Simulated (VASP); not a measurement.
Calculation: modified Becke-Johnson potential (mBJ), VASP's PBE PAW potentials (set 64) (plane waves; VASP 6.6.1).

VASP ran on this input.

File POSCAR:
```
CdTe
6.428160
  0.7199373569   0.0000000000   0.0000000000
  0.0000000000   0.7199373569   0.0000000000
  0.0000000000   0.0000000000   1.0000000000
Cd Te
2 2
Cartesian
  0.0000000000   0.0000000000   0.0000000000
  0.3599686784   0.3599686784   0.5000000000
  0.3599686784   0.0000000000   0.2500000000
  0.0000000000   0.3599686784   0.7500000000
```

### KPOINTS_OPT
```
k-points along high-symmetry lines
15
Line-mode
Reciprocal
  0.000000   0.000000   0.000000 ! GAMMA
  0.500000   0.500000   0.000000 ! S

  0.000000   0.000000   0.000000 ! GAMMA
  0.000000   0.000000   0.500000 ! Z

  0.000000   0.000000   0.000000 ! GAMMA
  0.500000   0.000000   0.000000 ! X

  0.000000   0.000000   0.000000 ! GAMMA
  0.000000   0.500000   0.000000 ! Y

  0.000000   0.000000   0.000000 ! GAMMA
  0.500000   0.000000   0.500000 ! U

  0.000000   0.000000   0.000000 ! GAMMA
  0.000000   0.500000   0.500000 ! T

  0.500000   0.500000   0.000000 ! S
  0.500000   0.500000   0.500000 ! R

  0.000000   0.000000   0.500000 ! Z
  0.500000   0.500000   0.500000 ! R
```

### KPOINTS
```
Automatic
0
Gamma
  5 5 4
```

### INCAR
```
SYSTEM = CdTe
PREC = Accurate; ENCUT = 400; LREAL = F
LASPH = T
EDIFF = 1E-6; NELM = 200; ALGO = Normal
LMAXMIX = 4; LMIXTAU = T
ISMEAR = 0; SIGMA = 0.05
METAGGA = MBJ
ISIF = 0
LWAVE = F; LCHARG = F; LORBIT = 11
```

POTCAR, in this order: Cd Te (PBE.64 set). Program: vasp_std. Read from the step before: WAVECAR.

The resulting files:

OSZICAR:
```
       N       E                     dE             d eps       ncg     rms          rms(c)
DAV:   1     0.118548749365E+04    0.11855E+04   -0.24602E+00   792   0.145E+01    0.432E+00
DAV:   2     0.118548107667E+04   -0.64170E-02   -0.18391E+00   792   0.100E+01    0.571E+00
DAV:   3     0.118547319960E+04   -0.78771E-02   -0.25267E-02  1050   0.921E-01    0.599E+00
DAV:   4     0.118551806844E+04    0.44869E-01   -0.10009E-01   816   0.163E+00    0.592E+00
DAV:   5     0.118605067544E+04    0.53261E+00   -0.76359E-01   804   0.409E+00    0.701E+00
DAV:   6     0.118583063550E+04   -0.22004E+00   -0.11032E+00   798   0.446E+00    0.959E+00
DAV:   7     0.118588541124E+04    0.54776E-01   -0.45261E-02   798   0.125E+00    0.124E+01
DAV:   8     0.118579824825E+04   -0.87163E-01   -0.10665E-01   816   0.213E+00    0.202E+01
DAV:   9     0.118631906793E+04    0.52082E+00   -0.15032E-01   798   0.310E+00    0.103E+01
DAV:  10     0.118663952342E+04    0.32046E+00   -0.40844E-02   810   0.176E+00    0.633E+00
DAV:  11     0.118668101747E+04    0.41494E-01   -0.24685E-03   894   0.454E-01    0.545E+00
DAV:  12     0.118667707425E+04   -0.39432E-02   -0.11848E-04   884   0.977E-02    0.549E+00
DAV:  13     0.118665391019E+04   -0.23164E-01   -0.46639E-03   792   0.567E-01    0.629E+00
DAV:  14     0.118670580829E+04    0.51898E-01   -0.96994E-03   792   0.671E-01    0.500E+00
DAV:  15     0.118691492700E+04    0.20912E+00   -0.76409E-02   792   0.254E+00    0.774E-01
DAV:  16     0.118699914289E+04    0.84216E-01   -0.74997E-03   792   0.839E-01    0.128E+00
DAV:  17     0.118698948640E+04   -0.96565E-02   -0.48690E-03   792   0.511E-01    0.690E-01
DAV:  18     0.118698638350E+04   -0.31029E-02   -0.38284E-04   882   0.151E-01    0.488E-01
DAV:  19     0.118696746980E+04   -0.18914E-01   -0.50432E-04   822   0.185E-01    0.813E-02
DAV:  20     0.118697166575E+04    0.41959E-02   -0.70688E-05   840   0.704E-02    0.958E-02
DAV:  21     0.118697727078E+04    0.56050E-02   -0.69379E-05   804   0.592E-02    0.100E-01
DAV:  22     0.118697252611E+04   -0.47447E-02   -0.38081E-05   792   0.517E-02    0.324E-02
DAV:  23     0.118697143496E+04   -0.10912E-02   -0.47221E-06   876   0.171E-02    0.202E-02
DAV:  24     0.118697141902E+04   -0.15936E-04   -0.91947E-07   534   0.927E-03    0.170E-02
DAV:  25     0.118697114566E+04   -0.27336E-03   -0.57692E-07   486   0.518E-03    0.120E-02
DAV:  26     0.118697063828E+04   -0.50738E-03   -0.19313E-07   402   0.327E-03    0.121E-02
DAV:  27     0.118697073518E+04    0.96902E-04   -0.76657E-08   414   0.276E-03    0.108E-02
DAV:  28     0.118697095783E+04    0.22265E-03   -0.35166E-08   408   0.204E-03    0.882E-03
DAV:  29     0.118697150944E+04    0.55161E-03   -0.99413E-08   414   0.352E-03    0.592E-03
DAV:  30     0.118697186136E+04    0.35193E-03   -0.41655E-08   414   0.178E-03    0.419E-03
DAV:  31     0.118697215896E+04    0.29759E-03   -0.20470E-08   414   0.112E-03    0.237E-03
DAV:  32     0.118697233515E+04    0.17619E-03   -0.77832E-09   414   0.609E-04    0.135E-03
DAV:  33     0.118697249300E+04    0.15784E-03   -0.48277E-09   414   0.620E-04    0.505E-04
DAV:  34     0.118697262155E+04    0.12855E-03   -0.39101E-09   414   0.568E-04    0.216E-04
DAV:  35     0.118697262176E+04    0.21339E-06   -0.20418E-09   414   0.464E-04
   1 F= 0.11869726E+04 E0= 0.11869726E+04  d E =-.260533E-13
       N       E                     dE             ncg
       N       E                     dE             ncg
       N       E                     dE             ncg
       N       E                     dE             ncg
       N       E                     dE             ncg
       N       E                     dE             ncg
       N       E                     dE             ncg
```

File OUTCAR:
```
------------------------ aborting loop because EDIFF is reached ----------------------------------------
  volume of cell :      137.67
      direct lattice vectors                 reciprocal lattice vectors
     4.627872520  0.000000000  0.000000000     0.216082011  0.000000000  0.000000000
     0.000000000  4.627872520  0.000000000     0.000000000  0.216082011  0.000000000
     0.000000000  0.000000000  6.428160000     0.000000000  0.000000000  0.155565512
  FREE ENERGIE OF THE ION-ELECTRON SYSTEM (eV)
  ---------------------------------------------------
  free  energy   TOTEN  =      1186.9726217628 eV

  energy  without entropy=     1186.9726217628  energy(sigma->0) =     1186.97262176

     CMBJ =    1.0000

     CMBJA=   -0.0120

     CMBJB=    1.0230

     CMBJE=    0.5000

    CMBJ =    1.2440

 total charge

# of ion       s       p       d       tot
------------------------------------------
    1        0.392   0.280   9.533  10.205
    2        0.392   0.280   9.533  10.205
    3        1.336   2.182   0.021   3.539
    4        1.336   2.182   0.021   3.539
--------------------------------------------------
tot          3.456   4.924  19.107  27.487
```
(Selected blocks of OUTCAR.)

**OUTCAR**
```
 val. band max:        2.3652161225   @ k =   0.0000   0.0000   0.0000

 cond. band min:       4.1212155684   @ k =   0.0000   0.0000   0.0000


 Fermi energy:         2.6055564188

 k-point     1 :       0.0000    0.0000    0.0000
  band No.  band energies     occupation
      1      -8.4991      2.00000
      2      -8.0909      2.00000
      3      -5.9569      2.00000
      4      -5.9569      2.00000
      5      -5.9521      2.00000
      6      -5.8089      2.00000
      7      -5.8089      2.00000
      8      -5.7831      2.00000
      9      -5.6948      2.00000
     10      -5.6944      2.00000
     11      -5.6638      2.00000
     12      -5.1561      2.00000
     13      -1.4493      2.00000
     14       0.6204      2.00000
     15       0.6204      2.00000
     16       2.3107      2.00000
     17       2.3107      2.00000
     18       2.3652      2.00000
     19       4.1212      0.00000
     20       5.5555      0.00000
     21       5.6604      0.00000
     22       7.5162      0.00000

 k-point     2 :       0.2000    0.0000    0.0000
  band No.  band energies     occupation
      1      -8.4204      2.00000
      2      -8.0959      2.00000
      3      -5.9431      2.00000
      4      -5.9296      2.00000
      5      -5.8696      2.00000
      6      -5.8355      2.00000
      7      -5.8234      2.00000
      8      -5.7505      2.00000
      9      -5.6983      2.00000
     10      -5.6933      2.00000
     11      -5.6741      2.00000
     12      -5.1314      2.00000
     13      -1.3872      2.00000
     14       0.1709      2.00000
     15       0.8104      2.00000
     16       1.0427      2.00000
     17       1.9243      2.00000
     18       2.2020      2.00000
     19       5.1010      0.00000
     20       5.7676      0.00000
     21       6.8413      0.00000
     22       7.4446      0.00000

 k-point     3 :       0.4000    0.0000    0.0000
  band No.  band energies     occupation
      1      -8.2577      2.00000
...
```

mBJ is a potential without an energy functional, so only the levels count. Unless said otherwise, spin-orbit coupling is left out, though it shifts the bands of the heavy elements here.

The compound is CdTe in the zinc blende structure. This cell is a bulk crystal without a surface, strained in the plane by +1 % and +1 % as in a film on a substrate. Its height c is held at 6.428 Å and isn't relaxed in this run. The cell holds two primitive cells, so the levels listed at Γ include some folded in from the X point of the primitive cell's zone.
